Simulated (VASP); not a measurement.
A run of VASP 6.6.1 is set up as follows.

The input INCAR:

```
SYSTEM = Sr2BSe2O6
  PREC = Accurate
  ENCUT = 520
  EDIFF = 1E-6
  ISMEAR = -1
  SIGMA = 0.05
  LREAL = .False.
  LASPH = .True.
  NELM = 60
  ALGO = Fast
  ISIF = 2
  LWAVE = .False.
  LCHARG = .True.
  GGA = PE
  LELF = .True.
  LVHAR = .True.
  NBANDS = 46
```

Contents of KPOINTS:

```
regular mesh
0
Gamma
  3 3 4
  0 0 0
```

File POSCAR:

```
Sr2BSe2O6
1.0
    6.6008680000      0.0069510000      0.0083960000
    0.0057920000      5.4674750000      0.0499590000
   -1.3344330000      0.0373770000      4.2864150000
Sr Se O B
2 2 6 1
Direct
    0.6911627033      0.2550110554      0.3624998747
    0.3006397252      0.7777457556      0.6041088949
    0.1375227322      0.2694736019      0.0342161754
    0.8704306317      0.7338633202      0.9357968808
    0.0837460036      0.2573593609      0.5883299802
    0.8357015599      0.7175457412      0.4312983185
    0.3567088505      0.4629480921      0.1762152402
    0.6379024223      0.9773168767      0.8746113938
    0.6786653155      0.4384064419      0.8381982563
    0.3286191066      0.0067440208      0.1494502957
    0.6108305921      0.7884484824      0.2755371024
```

Potentials or basis: VASP PAW PBE potentials, release 64 (Sr_sv, Se, O, B).

Command:

```console
$ cat potpaw_PBE.64/Sr_sv/POTCAR potpaw_PBE.64/Se/POTCAR potpaw_PBE.64/O/POTCAR potpaw_PBE.64/B/POTCAR > POTCAR
$ mpirun -np 1 vasp_std > vasp.out
```

(1) Predict the largest force.

(2) What does it give for the pressure?

## Answers

(1) 3.585 eV/Å.

(2) 1.6 GPa.

Caveat: the k mesh is coarse (spacing up to 0.38 Å⁻¹), so the values aren't converged; an odd number of electrons without spin polarisation forces a metal; a magnetic or distorted state may lie lower.

Run time: the PBE single point behind this (11 atoms in its input) took 5.9 min (wall time) on one MPI rank of Intel Xeon Platinum 8375C (Ice Lake). The host was shared with other jobs.
